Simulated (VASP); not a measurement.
OSZICAR of a VASP run on TiS2 (1T layered):

File OSZICAR:
```
       N       E                     dE             d eps       ncg     rms          rms(c)
DAV:   1     0.212012821046E+03    0.21201E+03   -0.11788E+04  2304   0.149E+03
DAV:   2     0.324837235133E+01   -0.20876E+03   -0.20664E+03  2552   0.378E+02
DAV:   3    -0.183250380932E+02   -0.21573E+02   -0.20898E+02  3584   0.109E+02
DAV:   4    -0.189419636995E+02   -0.61693E+00   -0.61675E+00  2984   0.191E+01
DAV:   5    -0.189668394875E+02   -0.24876E-01   -0.24875E-01  3728   0.333E+00    0.141E+01
DAV:   6    -0.164436016345E+02    0.25232E+01   -0.49628E+01  3272   0.530E+01    0.128E+01
DAV:   7    -0.153595780359E+02    0.10840E+01   -0.31307E+01  3336   0.378E+01    0.597E+00
DAV:   8    -0.150030248114E+02    0.35655E+00   -0.49882E+00  2984   0.170E+01    0.300E+00
DAV:   9    -0.149538620659E+02    0.49163E-01   -0.29231E-01  2920   0.442E+00    0.102E+00
DAV:  10    -0.149470211108E+02    0.68410E-02   -0.10556E-01  3144   0.243E+00    0.484E-01
DAV:  11    -0.149501081765E+02   -0.30871E-02   -0.53238E-02  3224   0.156E+00    0.461E-01
DAV:  12    -0.149465688185E+02    0.35394E-02   -0.22892E-02  3304   0.102E+00    0.515E-02
DAV:  13    -0.149466113650E+02   -0.42546E-04   -0.26089E-04  2464   0.144E-01    0.387E-02
DAV:  14    -0.149465935522E+02    0.17813E-04   -0.12368E-04  3688   0.788E-02    0.106E-02
DAV:  15    -0.149465937889E+02   -0.23666E-06   -0.31557E-06  2472   0.146E-02    0.652E-03
DAV:  16    -0.149465937938E+02   -0.48844E-08   -0.32271E-07  2952   0.431E-03
   1 F= -.14946594E+02 E0= -.14946541E+02  d E =-.149466E+02
       N       E                     dE             d eps       ncg     rms          rms(c)
DAV:   1    -0.149645512398E+02   -0.17957E-01   -0.18887E+00  2304   0.674E+00    0.893E-01
DAV:   2    -0.149719093487E+02   -0.73581E-02   -0.84195E-02  2560   0.194E+00    0.432E-01
DAV:   3    -0.149716364969E+02    0.27285E-03   -0.51932E-03  3528   0.579E-01    0.234E-01
DAV:   4    -0.149714673809E+02    0.16912E-03   -0.16139E-03  3208   0.278E-01    0.214E-01
DAV:   5    -0.149714012236E+02    0.66157E-04   -0.10743E-03  2536   0.223E-01    0.495E-02
DAV:   6    -0.149713986246E+02    0.25990E-05   -0.91265E-05  2488   0.664E-02    0.243E-02
DAV:   7    -0.149713951448E+02    0.34798E-05   -0.89621E-06  2960   0.224E-02    0.130E-02
DAV:   8    -0.149713920397E+02    0.31051E-05   -0.19890E-05  2512   0.263E-02    0.866E-03
DAV:   9    -0.149713921364E+02   -0.96716E-07   -0.22817E-06  2600   0.101E-02    0.118E-02
DAV:  10    -0.149713920853E+02    0.51075E-07   -0.63756E-08  1568   0.178E-03
   2 F= -.14971392E+02 E0= -.14971391E+02  d E =-.247983E-01
       N       E                     dE             d eps       ncg     rms          rms(c)
DAV:   1    -0.149732745355E+02   -0.18824E-02   -0.10797E+00  2304   0.510E+00    0.646E-01
DAV:   2    -0.149774545193E+02   -0.41800E-02   -0.48329E-02  2576   0.149E+00    0.328E-01
DAV:   3    -0.149772805660E+02    0.17395E-03   -0.29632E-03  3504   0.448E-01    0.175E-01
DAV:   4    -0.149771910396E+02    0.89526E-04   -0.89499E-04  3160   0.209E-01    0.160E-01
DAV:   5    -0.149771553874E+02    0.35652E-04   -0.59806E-04  2616   0.169E-01    0.350E-02
DAV:   6    -0.149771532618E+02    0.21256E-05   -0.49533E-05  2400   0.492E-02    0.175E-02
DAV:   7    -0.149771518787E+02    0.13831E-05   -0.49385E-06  3016   0.163E-02    0.775E-03
DAV:   8    -0.149771503721E+02    0.15066E-05   -0.94845E-06  2464   0.177E-02    0.466E-03
DAV:   9    -0.149771504290E+02   -0.56949E-07   -0.11505E-06  2608   0.689E-03    0.737E-03
DAV:  10    -0.149771504010E+02    0.28045E-07   -0.23525E-08  1384   0.114E-03
   3 F= -.14977150E+02 E0= -.14977227E+02  d E =-.305566E-01
       N       E                     dE             d eps       ncg     rms          rms(c)
DAV:   1    -0.149979075119E+02   -0.20757E-01   -0.91620E-01  2304   0.105E+01    0.945E-01
DAV:   2    -0.149935571448E+02    0.43504E-02   -0.20367E-01  2632   0.343E+00    0.833E-01
DAV:   3    -0.149846662026E+02    0.88909E-02   -0.74354E-02  2952   0.213E+00    0.297E-01
DAV:   4    -0.149826568065E+02    0.20094E-02   -0.87361E-03  2744   0.631E-01    0.128E-01
DAV:   5    -0.149826107104E+02    0.46096E-04   -0.51598E-04  2704   0.190E-01    0.410E-02
DAV:   6    -0.149826040231E+02    0.66873E-05   -0.95863E-05  2976   0.815E-02    0.176E-02
DAV:   7    -0.149826027767E+02    0.12464E-05   -0.20319E-05  2712   0.391E-02    0.568E-03
DAV:   8    -0.149826028589E+02   -0.82203E-07   -0.28955E-06  2576   0.153E-02    0.412E-03
DAV:   9    -0.149826028621E+02   -0.31569E-08   -0.17715E-07  2136   0.471E-03
   4 F= -.14982603E+02 E0= -.14982581E+02  d E =-.545246E-02
       N       E                     dE             d eps       ncg     rms          rms(c)
DAV:   1    -0.150304577267E+02   -0.47855E-01   -0.25894E+00  2304   0.176E+01    0.163E+00
DAV:   2    -0.150205779154E+02    0.98798E-02   -0.63140E-01  2744   0.606E+00    0.147E+00
DAV:   3    -0.149917642836E+02    0.28814E-01   -0.22356E-01  2936   0.373E+00    0.495E-01
DAV:   4    -0.149860859325E+02    0.56784E-02   -0.23578E-02  2656   0.104E+00    0.226E-01
DAV:   5    -0.149859738012E+02    0.11213E-03   -0.13979E-03  2712   0.316E-01    0.675E-02
DAV:   6    -0.149859472751E+02    0.26526E-04   -0.33154E-04  2920   0.153E-01    0.304E-02
DAV:   7    -0.149859430518E+02    0.42233E-05   -0.66846E-05  2664   0.728E-02    0.961E-03
DAV:   8    -0.149859432130E+02   -0.16121E-06   -0.95299E-06  2752   0.284E-02    0.731E-03
DAV:   9    -0.149859431960E+02    0.16999E-07   -0.64089E-07  2856   0.854E-03
   5 F= -.14985943E+02 E0= -.14985767E+02  d E =-.879279E-02
       N       E                     dE             d eps       ncg     rms          rms(c)
DAV:   1    -0.149859887060E+02   -0.45493E-04   -0.26107E-03  2312   0.560E-01    0.501E-02
DAV:   2    -0.149859791602E+02    0.95458E-05   -0.60723E-04  2744   0.187E-01    0.484E-02
DAV:   3    -0.149859504230E+02    0.28737E-04   -0.24543E-04  3016   0.121E-01    0.166E-02
DAV:   4    -0.149859442065E+02    0.62165E-05   -0.29172E-05  2720   0.370E-02    0.728E-03
DAV:   5    -0.149859440435E+02    0.16300E-06   -0.16545E-06  2696   0.109E-02    0.229E-03
DAV:   6    -0.149859440039E+02    0.39568E-07   -0.23360E-07  2352   0.393E-03
   6 F= -.14985944E+02 E0= -.14985769E+02  d E =-.879360E-02
       N       E                     dE             d eps       ncg     rms          rms(c)
DAV:   1    -0.149859512108E+02   -0.71673E-05   -0.54948E-03  2304   0.422E-01    0.407E-02
DAV:   2    -0.149859722033E+02   -0.20992E-04   -0.24811E-04  2624   0.102E-01    0.195E-02
DAV:   3    -0.149859713107E+02    0.89259E-06   -0.45855E-06  3256   0.168E-02    0.138E-02
DAV:   4    -0.149859708846E+02    0.42614E-06   -0.59731E-06  2944   0.189E-02    0.580E-03
DAV:   5    -0.149859704756E+02    0.40895E-06   -0.30352E-06  3120   0.125E-02    0.130E-03
DAV:   6    -0.149859704065E+02    0.69117E-07   -0.20266E-07  1632   0.328E-03
   7 F= -.14985970E+02 E0= -.14985795E+02  d E =-.264026E-04
```

**Question.** Which electronic solver shows in the log?

**Answer.** It is blocked Davidson (ALGO = Normal, or the opening steps of other solvers). The INCAR had ALGO = Normal.

**Question.** Can the final energy be trusted as converged?

**Answer.** The calculation finished and met its thresholds. It stopped with EDIFF = 1E-7, NELM = 100, NSW = 30 and EDIFFG = -0.01 after 7 ionic steps (rev-vdW-DF2, plane waves, VASP's PBE PAW potentials (set 64)).

The compound is TiS2 in the 1T layered structure. This cell is one point of a volume scan, at 1.06 of the reference volume. Symmetry was kept, so distortions that lower it aren't found.
